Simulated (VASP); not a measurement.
# FeO (rocksalt prototype) in VASP: settings compared

FeO (rocksalt prototype) is run at these levels: LDA+U, PBEsol+U; tasks: single point, relaxation of cell and atoms.

All numbers are computed with VASP 6.6.1; they aren't measurements. Logs are shortened: lines on timing, memory, paths and dates and some standing lists are left out, and cuts for length are marked.

### 1 The cell of the first run

The structure is trigonal, space group R-3m (No. 166). Conventional cell: a = 3.122 Å, b = 3.122 Å, c = 7.320 Å, α = 90.00°, β = 90.00°, γ = 120.00°. Within 2.9 Å of Fe (site symmetry -3m) lie 6 O at 2.18 Å. O (site symmetry -3m) has 6 Fe at 2.18 Å within 2.9 Å.

### 2 Single point, LDA+U, collinear spin, ferromagnetic start

INCAR reads:

```
SYSTEM = FeO
PREC = Accurate
ENCUT = 520
EDIFF = 1E-7
ISMEAR = -1
SIGMA = 0.05
LREAL = .FALSE.
LASPH = .TRUE.
NELM = 150
ALGO = Normal
ISIF = 2
LWAVE = .FALSE.
LCHARG = .TRUE.
ISPIN = 2
MAGMOM = 3.88 3.88 3.88 0.16 0.16 0.16
LORBIT = 11
LMAXMIX = 4
LDAU = .TRUE.
LDAUTYPE = 2
LDAUL = 2 -1
LDAUU = 7.2 0
LDAUJ = 0 0
LDAUPRINT = 1
LELF = .TRUE.
LVHAR = .TRUE.
NBANDS = 34
```

KPOINTS reads:

```
regular mesh
0
G
  10 10 4
  0 0 0
```

POSCAR reads:

```
FeO
1.0
    0.0000000000      2.2072425370     -2.2072425370
    2.2072425370     -2.2072425370      0.0000000000
   -4.2262381100     -4.2262381100     -4.2262381100
Fe O
3 3
Direct
    0.6666666670      0.3333333330      0.6666666670
    0.3333333330      0.6666666670      0.3333333330
    0.0000000000      0.0000000000      0.0000000000
    0.6666666670      0.3333333330      0.1666666670
    0.3333333330      0.6666666670      0.8333333330
    0.0000000000      0.0000000000      0.5000000000
```

Potentials or basis: VASP PAW LDA potentials, release 64 (Fe, O).

Launch:

```sh
> cat potpaw_LDA.64/Fe/POTCAR potpaw_LDA.64/O/POTCAR > POTCAR
> mpirun -np 1 vasp_std > vasp.out
```

OUTCAR:

```text
SYSTEM = FeO
   PREC = Accurate
   ENCUT = 520
   EDIFF = 1E-7
   ISMEAR = -1
   LREAL = .FALSE.
   LASPH = .TRUE.
   NELM = 150
   ISIF = 2
   ISPIN = 2
   LORBIT = 11

 ion  position               nearest neighbor table
   1  0.667  0.333  0.667-   5 2.18   5 2.18   6 2.18   5 2.18   6 2.18   6 2.18   3 3.03   3 3.03
                             3 3.03   2 3.03   2 3.03   2 3.03
   2  0.333  0.667  0.333-   4 2.18   4 2.18   6 2.18   4 2.18   6 2.18   6 2.18   3 3.03   3 3.03
                             3 3.03   1 3.03   1 3.03   1 3.03
   3  0.000  0.000  0.000-   4 2.18   5 2.18   4 2.18   5 2.18   4 2.18   5 2.18   1 3.03   2 3.03
                             2 3.03   1 3.03   1 3.03   2 3.03
   4  0.667  0.333  0.167-   2 2.18   2 2.18   3 2.18   2 2.18   3 2.18   3 2.18
   5  0.333  0.667  0.833-   1 2.18   1 2.18   3 2.18   1 2.18   3 2.18   3 2.18
   6  0.000  0.000  0.500-   1 2.18   2 2.18   1 2.18   2 2.18   1 2.18   2 2.18

  LATTYP: Found a hexagonal cell.
 ALAT       =     3.1215123313
 C/A-ratio  =     2.3450361090

  Lattice vectors:

 A1 = (   0.0000000000,   2.2072425370,  -2.2072425370)
 A2 = (   2.2072425370,  -2.2072425370,   0.0000000000)
 A3 = (  -4.2262381100,  -4.2262381100,  -4.2262381100)

Analysis of symmetry for initial positions (statically):
=====================================================================
 Subroutine PRICEL returns following result:

  LATTYP: Found a trigonal (rhomboedric) cell.
 ALAT       =     3.0334209369
 COS(alpha) =     0.4705380510
[... 12 lines left out ...]
 Subroutine GETGRP returns: Found 12 space group operations
 (whereof 12 operations were pure point group operations)
 out of a pool of 24 trial point group operations.

The static configuration has the point symmetry D_3d.

Analysis of symmetry for dynamics (positions and initial velocities):
=====================================================================
 Subroutine PRICEL returns following result:

  LATTYP: Found a trigonal (rhomboedric) cell.
 ALAT       =     3.0334209369
 COS(alpha) =     0.4705380510
[... 12 lines left out ...]
 Subroutine GETGRP returns: Found 12 space group operations
 (whereof 12 operations were pure point group operations)
 out of a pool of 24 trial point group operations.

The dynamic configuration has the point symmetry D_3d.

Analysis of structural, dynamic, and magnetic symmetry:
=====================================================================
 Subroutine PRICEL returns following result:

  LATTYP: Found a trigonal (rhomboedric) cell.
 ALAT       =     3.0334209369
 COS(alpha) =     0.4705380510
[... 12 lines left out ...]
 Subroutine GETGRP returns: Found 12 space group operations
[... 242 lines left out ...]
  o =  1.0381  v =  0.0004  0.0146  0.0253 -0.0151  0.9995  0.0000  0.0000  0.0000  0.0000  0.0000      0.0000  0.0000  0.0000  0.0000  0.0000  0.0000  0.0000  0.0000  0.0000  0.0000

 number of electron      41.9999966 magnetization      12.0033544

 Free energy of the ion-electron system (eV)
  ---------------------------------------------------
  ext. energy  EPLUGINS =         0.00000000
  ---------------------------------------------------
  free energy    TOTEN  =       -39.51378723 eV

  energy without entropy =      -39.48176503  energy(sigma->0) =      -39.49777613

 E-fermi :   5.7208     XC(G=0): -12.4465

 val. band max:        5.7046767421   @ k =   0.1000   0.0000   0.0000
 cond. band min:       5.7351467058   @ k =   0.2000   0.0000   0.2500
 fundamental gap:      0.0304699637
 Fermi energy:         5.7207952130

 spin component 1

 k-point     1 :       0.0000    0.0000    0.0000
  band No.  band energies     occupation
      1     -14.2881      1.00000
      2     -13.3547      1.00000
      3     -13.3547      1.00000
      4      -3.2207      1.00000
      5      -3.2207      1.00000
      6      -3.1019      1.00000
[... 1721 lines left out ...]
     32      14.8616      0.00000
     33      15.1562      0.00000

 [... further k-points ...]

 [bands above 33 left out]

------------------------ aborting loop because EDIFF is reached ----------------------------------------

  FORCE on cell =-STRESS in cart. coord.  units (eV):
  Direction    XX          YY          ZZ          XY          YZ          ZX
  --------------------------------------------------------------------------------------
  -------------------------------------------------------------------------------------
  Total       -7.1678799     -7.1678799     -7.1678799      0.5251044      0.5251044      0.5251044
  in kB     -185.9199415   -185.9199415   -185.9199415     13.6201193     13.6201193     13.6201193
  external PRESSURE =    -185.9199415 kB  Pullay stress =       0.0000000 kB

 VOLUME and BASIS-vectors are now :
 -----------------------------------------------------------------------------
  energy-cutoff  :      520.00
  volume of cell :       61.77
      direct lattice vectors                 reciprocal lattice vectors
     0.000000000  2.207242537 -2.207242537     0.151017991  0.151017991 -0.302035982
     2.207242537 -2.207242537  0.000000000     0.302035982 -0.151017991 -0.151017991
    -4.226238110 -4.226238110 -4.226238110    -0.078872350 -0.078872350 -0.078872350

 POSITION                                       TOTAL-FORCE (eV/Angst)
 -----------------------------------------------------------------------------------
     -2.08174     -2.08174     -4.28899        -0.000000     -0.000000     -0.000000
      0.06275     -2.14449     -2.14449         0.000000     -0.000000     -0.000000
      0.00000      0.00000      0.00000        -0.000000     -0.000000     -0.000000
      0.03137      0.03137     -2.17587        -0.000000     -0.000000     -0.000000
     -2.05037     -4.25761     -4.25761         0.000000      0.000000      0.000000
     -2.11312     -2.11312     -2.11312         0.000000      0.000000      0.000000
 -----------------------------------------------------------------------------------
    total drift:                                0.000000     -0.000000      0.000000

  FREE ENERGIE OF THE ION-ELECTRON SYSTEM (eV)
  ---------------------------------------------------
  free  energy   TOTEN  =       -39.5137872276 eV

  energy  without entropy=      -39.4817650312  energy(sigma->0) =      -39.49777613

 total charge

# of ion       s       p       d       tot
------------------------------------------
    1        0.295   0.359   6.129   6.783
    2        0.295   0.359   6.129   6.783
    3        0.295   0.359   6.129   6.783
    4        1.538   3.430   0.000   4.968
    5        1.538   3.430   0.000   4.968
    6        1.538   3.430   0.000   4.968
--------------------------------------------------
tot          5.498  11.366  18.388  35.253

 magnetization (x)

# of ion       s       p       d       tot
------------------------------------------
    1        0.022   0.019   3.874   3.915
    2        0.022   0.019   3.874   3.915
    3        0.022   0.019   3.874   3.915
    4        0.014   0.123   0.000   0.136
    5        0.014   0.123   0.000   0.136
    6        0.014   0.123   0.000   0.136
--------------------------------------------------
tot          0.107   0.425  11.621  12.153
```

OSZICAR:

```text
N       E                     dE             d eps       ncg     rms          rms(c)
DAV:   1     0.428674096683E+03    0.42867E+03   -0.19385E+04  6904   0.154E+03
DAV:   2     0.194956709782E+02   -0.40918E+03   -0.37448E+03  6930   0.364E+02
DAV:   3    -0.440046866083E+02   -0.63500E+02   -0.60950E+02  8008   0.165E+02
[... 12 lines left out ...]
DAV:  16    -0.395133555351E+02   -0.95031E-03   -0.16865E-03  9994   0.374E-01    0.541E-02
DAV:  17    -0.395136575729E+02   -0.30204E-03   -0.32402E-04  9412   0.183E-01    0.336E-02
DAV:  18    -0.395137782627E+02   -0.12069E-03   -0.27723E-04  9902   0.173E-01    0.190E-02
DAV:  19    -0.395137862465E+02   -0.79838E-05   -0.36929E-05  8508   0.524E-02    0.105E-02
DAV:  20    -0.395137871647E+02   -0.91823E-06   -0.18461E-06  9764   0.143E-02    0.436E-03
DAV:  21    -0.395137872276E+02   -0.62905E-07   -0.94546E-07  9712   0.123E-02
   1 F= -.39513787E+02 E0= -.39497776E+02  d E =-.320222E-01  mag=    12.0034
```

Run time: 4.6 min. Hardware: 1 thread of Intel Xeon Platinum 8259CL at 2.50GHz (Skylake/Cascade Lake), shared host; peak memory 0.26 GiB.

What came out:

* Free energy: -39.5138 eV
* Pressure: -18.6 GPa
* Band gap on the k mesh: zero (filled and empty bands overlap)
* Net moment: 12.00 μB per cell
* Site moments: Fe +3.92; O +0.14 μB
* Valence electrons inside the program's atomic spheres: Fe 6.78; O 4.97

Eigenvalues of the final occupation matrices:
| site | spin | trace | eigenvalues |
| --- | --- | --- | --- |
| site 1 d | 1 | 5.02 | 0.98 0.98 0.98 1.04 1.04 |
| site 1 d | 2 | 1.14 | 0.04 0.08 0.08 0.46 0.46 |
| site 2 d | 1 | 5.02 | 0.98 0.98 0.98 1.04 1.04 |
| site 2 d | 2 | 1.14 | 0.04 0.08 0.08 0.46 0.46 |
| site 3 d | 1 | 5.02 | 0.98 0.98 0.98 1.04 1.04 |
| site 3 d | 2 | 1.14 | 0.04 0.08 0.08 0.46 0.46 |

Caveat: only a ferromagnetic start was run, and an antiferromagnetic order may lie lower in energy. The state reached can hang on the start; a lower one may exist.

### 3 Single point, PBEsol+U, collinear spin, ferromagnetic start

INCAR reads:

```
ALGO = Normal
EDIFF = 1E-6
ENCUT = 520
GGA = PS
ISIF = 2
ISMEAR = -1
ISPIN = 2
LASPH = T
LCHARG = F
LDAU = T
LDAUJ = 0 0
LDAUL = 2 -1
LDAUPRINT = 1
LDAUTYPE = 2
LDAUU = 4.5 0
LMAXMIX = 4
LORBIT = 11
LREAL = F
LWAVE = F
MAGMOM = 4 0
NBANDS = 18
NELM = 150
PREC = Accurate
SIGMA = 0.05
```

KPOINTS reads:

```
k-points
0
Gamma
  9 9 9
```

POSCAR reads:

```
FeO
1.0
   -0.0627489882      2.1444935490      2.1444935490
    2.1444935490     -0.0627489882      2.1444935490
    2.1444935490      2.1444935490     -0.0627489882
Fe O
1 1
Direct
    0.0000000000      0.0000000000      0.0000000000
    0.5000000000      0.5000000000      0.5000000000
```

Potentials or basis: VASP PAW PBE potentials, release 64 (Fe, O).

Launch:

```sh
> cat potpaw_PBE.64/Fe/POTCAR potpaw_PBE.64/O/POTCAR > POTCAR
> mpirun -np 1 vasp_std > vasp.out
```

Run time: 59 s. Hardware: 1 thread of AMD EPYC 7R13 (Zen 3), shared host; peak memory 0.15 GiB.

It converged, with:

| Item | Value |
| --- | --- |
| Free energy | -13.5913 eV |
| Pressure | -13.0 GPa |
| Band gap on the k mesh | zero (filled and empty bands overlap) |
| Net moment | 4.00 μB per cell |
| Site moments | Fe +3.83; O +0.19 μB |
| Valence electrons inside the program's atomic spheres | Fe 6.70; O 4.97 |

Stress tensor (GPa, compression positive):
```
-12.96   1.29   1.29
  1.29 -12.96   1.29
  1.29   1.29 -12.96
```

Levels at points of the mesh, in eV from the Fermi level:
Spin up:
| k point | band 5 | band 6 | band 7 | band 8 | band 9 | band 10 | band 11 | band 12 | band 13 | band 14 |
| --- | --- | --- | --- | --- | --- | --- | --- | --- | --- | --- |
| (0.00, 0.00, 0.00) | -6.73 | -6.59 | -4.10 | -4.10 | -3.84 | -0.63 | 14.27 | 14.27 | 14.65 | 15.41 |
Spin down:
```csv
k point,band 3,band 4,band 5,band 6,band 7,band 8
"(0.00, 0.00, 0.00)",-3.71,-3.45,-0.76,-0.76,-0.59,0.16
```

Eigenvalues of the final occupation matrices:
```
    site  spin  trace               eigenvalues
site 1 d     1   4.93  0.97 0.97 0.97 1.01 1.01
site 1 d     2   1.14  0.10 0.10 0.31 0.31 0.31
```

Caveat: the PAW data sets were made with another functional, which shifts forces and pressure a little; a cell with one magnetic atom can't hold antiferromagnetic order, which such compounds often take. The state reached can hang on the start; a lower one may exist.

(Continued in part 2 of 2.)
